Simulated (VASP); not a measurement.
OSZICAR of a VASP run on GaN:

**OSZICAR**
```
...
DAV:  14    -0.696207911099E+02   -0.61723E-05   -0.22527E-06  1216   0.104E-02
   2 F= -.69620791E+02 E0= -.69620791E+02  d E =-.724707E+00
       N       E                     dE             d eps       ncg     rms          rms(c)
DAV:   1    -0.695784509801E+02    0.42334E-01   -0.21234E+01  1632   0.202E+01    0.518E-01
DAV:   2    -0.696720023249E+02   -0.93551E-01   -0.95328E-01  2104   0.530E+00    0.338E-01
DAV:   3    -0.696732454077E+02   -0.12431E-02   -0.35955E-02  2128   0.110E+00    0.242E-01
DAV:   4    -0.696720849654E+02    0.11604E-02   -0.46940E-03  1840   0.977E-01    0.924E-02
DAV:   5    -0.696721233194E+02   -0.38354E-04   -0.24696E-03  2080   0.712E-01    0.405E-02
DAV:   6    -0.696722306599E+02   -0.10734E-03   -0.97779E-04  2088   0.171E-01    0.364E-02
DAV:   7    -0.696722392698E+02   -0.86099E-05   -0.40449E-05  1608   0.769E-02
   3 F= -.69672239E+02 E0= -.69672239E+02  d E =-.776155E+00
       N       E                     dE             d eps       ncg     rms          rms(c)
DAV:   1    -0.696260753018E+02    0.46155E-01   -0.29800E+01  1736   0.251E+01    0.611E-01
DAV:   2    -0.697680929941E+02   -0.14202E+00   -0.14641E+00  2064   0.754E+00    0.312E-01
DAV:   3    -0.697729395026E+02   -0.48465E-02   -0.78766E-02  2040   0.274E+00    0.226E-01
DAV:   4    -0.697728362646E+02    0.10324E-03   -0.10089E-02  2008   0.155E+00    0.147E-01
DAV:   5    -0.697726084696E+02    0.22779E-03   -0.42953E-03  2128   0.821E-01    0.537E-02
DAV:   6    -0.697727341409E+02   -0.12567E-03   -0.17110E-03  1800   0.359E-01    0.358E-02
DAV:   7    -0.697727873795E+02   -0.53239E-04   -0.36081E-04  2088   0.320E-01    0.219E-02
DAV:   8    -0.697728418506E+02   -0.54471E-04   -0.13948E-04  2056   0.124E-01    0.146E-02
DAV:   9    -0.697729097767E+02   -0.67926E-04   -0.32925E-05  1248   0.562E-02    0.515E-03
DAV:  10    -0.697729456210E+02   -0.35844E-04   -0.16452E-05  1232   0.265E-02    0.408E-03
DAV:  11    -0.697729703036E+02   -0.24683E-04   -0.37996E-06  1152   0.154E-02    0.257E-03
DAV:  12    -0.697730124823E+02   -0.42179E-04   -0.75380E-06  1136   0.282E-02    0.163E-03
DAV:  13    -0.697730277725E+02   -0.15290E-04   -0.33427E-06  1224   0.138E-02    0.106E-03
DAV:  14    -0.697730341843E+02   -0.64118E-05   -0.16126E-06  1144   0.825E-03
   4 F= -.69773034E+02 E0= -.69773034E+02  d E =-.100795E+00
       N       E                     dE             d eps       ncg     rms          rms(c)
DAV:   1    -0.697272134958E+02    0.45814E-01   -0.15074E+01  1736   0.177E+01    0.422E-01
DAV:   2    -0.697939357141E+02   -0.66722E-01   -0.68260E-01  2080   0.499E+00    0.215E-01
DAV:   3    -0.697955439549E+02   -0.16082E-02   -0.26923E-02  1984   0.148E+00    0.156E-01
DAV:   4    -0.697951883519E+02    0.35560E-03   -0.33129E-03  2144   0.130E+00    0.846E-02
DAV:   5    -0.697952151298E+02   -0.26778E-04   -0.24458E-03  2368   0.411E-01    0.378E-02
DAV:   6    -0.697952208241E+02   -0.56944E-05   -0.27686E-04  2144   0.214E-01    0.227E-02
DAV:   7    -0.697952465733E+02   -0.25749E-04   -0.95491E-05  1720   0.979E-02    0.119E-02
DAV:   8    -0.697952682427E+02   -0.21669E-04   -0.19214E-05  1248   0.628E-02    0.559E-03
DAV:   9    -0.697953001379E+02   -0.31895E-04   -0.37945E-05  1488   0.416E-02    0.337E-03
DAV:  10    -0.697953160929E+02   -0.15955E-04   -0.37227E-06  1200   0.371E-02    0.183E-03
DAV:  11    -0.697953366489E+02   -0.20556E-04   -0.36711E-06  1120   0.144E-02    0.125E-03
DAV:  12    -0.697953490316E+02   -0.12383E-04   -0.19283E-06  1200   0.103E-02    0.911E-04
DAV:  13    -0.697953570706E+02   -0.80390E-05   -0.18823E-06  1136   0.990E-03
   5 F= -.69795357E+02 E0= -.69795357E+02  d E =-.123118E+00
       N       E                     dE             d eps       ncg     rms          rms(c)
DAV:   1    -0.697853427736E+02    0.10006E-01   -0.64834E+00  1568   0.118E+01    0.283E-01
DAV:   2    -0.698087543653E+02   -0.23412E-01   -0.24515E-01  2128   0.393E+00    0.168E-01
DAV:   3    -0.698106846106E+02   -0.19302E-02   -0.26342E-02  2056   0.149E+00    0.114E-01
DAV:   4    -0.698106001512E+02    0.84459E-04   -0.34828E-03  2096   0.142E+00    0.757E-02
DAV:   5    -0.698107067859E+02   -0.10663E-03   -0.25779E-03  2488   0.351E-01    0.308E-02
DAV:   6    -0.698107125101E+02   -0.57243E-05   -0.53847E-04  1944   0.522E-01    0.147E-02
DAV:   7    -0.698107166866E+02   -0.41765E-05   -0.67017E-05  1880   0.122E-01
   6 F= -.69810717E+02 E0= -.69810717E+02  d E =-.153596E-01
       N       E                     dE             d eps       ncg     rms          rms(c)
DAV:   1    -0.698088122343E+02    0.19003E-02   -0.82855E-01  1560   0.422E+00    0.101E-01
DAV:   2    -0.698116516213E+02   -0.28394E-02   -0.29845E-02  2032   0.139E+00    0.598E-02
DAV:   3    -0.698119073050E+02   -0.25568E-03   -0.34783E-03  2048   0.561E-01    0.400E-02
DAV:   4    -0.698119015957E+02    0.57094E-05   -0.46668E-04  2080   0.484E-01    0.265E-02
DAV:   5    -0.698119189534E+02   -0.17358E-04   -0.35331E-04  2216   0.116E-01    0.109E-02
DAV:   6    -0.698119202532E+02   -0.12998E-05   -0.66791E-05  1688   0.175E-01
   7 F= -.69811920E+02 E0= -.69811920E+02  d E =-.165632E-01
       N       E                     dE             d eps       ncg     rms          rms(c)
DAV:   1    -0.698048392051E+02    0.70797E-02   -0.41740E+00  1584   0.961E+00    0.206E-01
DAV:   2    -0.698188814318E+02   -0.14042E-01   -0.14701E-01  2096   0.238E+00    0.120E-01
DAV:   3    -0.698191783705E+02   -0.29694E-03   -0.73122E-03  2192   0.798E-01    0.888E-02
DAV:   4    -0.698189735582E+02    0.20481E-03   -0.13766E-03  1888   0.606E-01    0.381E-02
DAV:   5    -0.698189710888E+02    0.24694E-05   -0.71924E-04  2328   0.413E-01    0.197E-02
DAV:   6    -0.698189920361E+02   -0.20947E-04   -0.27287E-04  2048   0.115E-01    0.151E-02
DAV:   7    -0.698189956144E+02   -0.35784E-05   -0.34044E-05  1440   0.567E-02
   8 F= -.69818996E+02 E0= -.69818996E+02  d E =-.707536E-02
       N       E                     dE             d eps       ncg     rms          rms(c)
DAV:   1    -0.698186093599E+02    0.38268E-03   -0.21718E-01  1584   0.220E+00    0.460E-02
DAV:   2    -0.698193223899E+02   -0.71303E-03   -0.75509E-03  2032   0.595E-01    0.291E-02
DAV:   3    -0.698193458690E+02   -0.23479E-04   -0.49155E-04  2072   0.280E-01    0.210E-02
DAV:   4    -0.698193398170E+02    0.60521E-05   -0.88552E-05  1720   0.162E-01
   9 F= -.69819340E+02 E0= -.69819340E+02  d E =-.741956E-02
       N       E                     dE             d eps       ncg     rms          rms(c)
DAV:   1    -0.698160853001E+02    0.32606E-02   -0.15080E+00  1536   0.507E+00    0.162E-01
DAV:   2    -0.698207827458E+02   -0.46974E-02   -0.52189E-02  1944   0.191E+00    0.990E-02
DAV:   3    -0.698211083176E+02   -0.32557E-03   -0.65315E-03  1888   0.587E-01    0.651E-02
DAV:   4    -0.698210165155E+02    0.91802E-04   -0.81053E-04  2176   0.925E-01    0.409E-02
DAV:   5    -0.698210228420E+02   -0.63266E-05   -0.66210E-04  2696   0.269E-01    0.165E-02
DAV:   6    -0.698210301036E+02   -0.72616E-05   -0.20900E-04  2112   0.320E-01    0.926E-03
DAV:   7    -0.698210315694E+02   -0.14658E-05   -0.15320E-05  1128   0.123E-01
  10 F= -.69821032E+02 E0= -.69821032E+02  d E =-.169175E-02
       N       E                     dE             d eps       ncg     rms          rms(c)
DAV:   1    -0.698209977220E+02    0.32382E-04   -0.28409E-02  1560   0.704E-01    0.212E-02
DAV:   2    -0.698210920878E+02   -0.94366E-04   -0.10346E-03  1992   0.260E-01    0.152E-02
DAV:   3    -0.698210977115E+02   -0.56238E-05   -0.11428E-04  1680   0.824E-02    0.104E-02
DAV:   4    -0.698210959650E+02    0.17466E-05   -0.14897E-05  1064   0.129E-01
  11 F= -.69821096E+02 E0= -.69821096E+02  d E =-.175615E-02
       N       E                     dE             d eps       ncg     rms          rms(c)
DAV:   1    -0.698200400376E+02    0.10577E-02   -0.49998E-01  1568   0.329E+00    0.817E-02
DAV:   2    -0.698218329487E+02   -0.17929E-02   -0.18801E-02  2192   0.958E-01    0.439E-02
DAV:   3    -0.698219188221E+02   -0.85873E-04   -0.13156E-03  2024   0.364E-01    0.308E-02
DAV:   4    -0.698219072324E+02    0.11590E-04   -0.17102E-04  2024   0.290E-01    0.165E-02
DAV:   5    -0.698219163886E+02   -0.91562E-05   -0.14688E-04  1856   0.674E-02    0.791E-03
DAV:   6    -0.698219151255E+02    0.12631E-05   -0.73314E-06   992   0.578E-02
  12 F= -.69821915E+02 E0= -.69821915E+02  d E =-.819161E-03
       N       E                     dE             d eps       ncg     rms          rms(c)
DAV:   1    -0.698216846480E+02    0.23174E-03   -0.10679E-01  1568   0.152E+00    0.383E-02
DAV:   2    -0.698220671747E+02   -0.38253E-03   -0.39875E-03  2176   0.421E-01    0.199E-02
DAV:   3    -0.698220831461E+02   -0.15971E-04   -0.25426E-04  2040   0.165E-01    0.138E-02
DAV:   4    -0.698220805064E+02    0.26397E-05   -0.30022E-05  1184   0.128E-01
  13 F= -.69822081E+02 E0= -.69822081E+02  d E =-.984541E-03
       N       E                     dE             d eps       ncg     rms          rms(c)
DAV:   1    -0.698215290121E+02    0.55413E-03   -0.26899E-01  1568   0.237E+00    0.653E-02
DAV:   2    -0.698224083752E+02   -0.87936E-03   -0.95695E-03  2064   0.680E-01    0.371E-02
DAV:   3    -0.698224867352E+02   -0.78360E-04   -0.10928E-03  1976   0.299E-01    0.266E-02
DAV:   4    -0.698224806988E+02    0.60365E-05   -0.13720E-04  1936   0.299E-01    0.168E-02
DAV:   5    -0.698224832506E+02   -0.25518E-05   -0.92678E-05  1920   0.876E-02
  14 F= -.69822483E+02 E0= -.69822483E+02  d E =-.402744E-03
```

Question: Which electronic solver shows in the log?

Answer: It is blocked Davidson (ALGO = Normal, or the opening steps of other solvers). The INCAR had ALGO = Normal.

Question: Can the final energy be trusted as converged?

Answer: The run converged. It stopped with EDIFF = 1E-5, NELM = 100, NSW = 50 and EDIFFG = -0.03 after 14 ionic steps (PBE GGA, plane waves, VASP's PBE PAW potentials (set 64)).

The cell is a thin slab with vacuum, built from GaN (zinc blende, a metastable form; wurtzite is the usual one): (110) face.
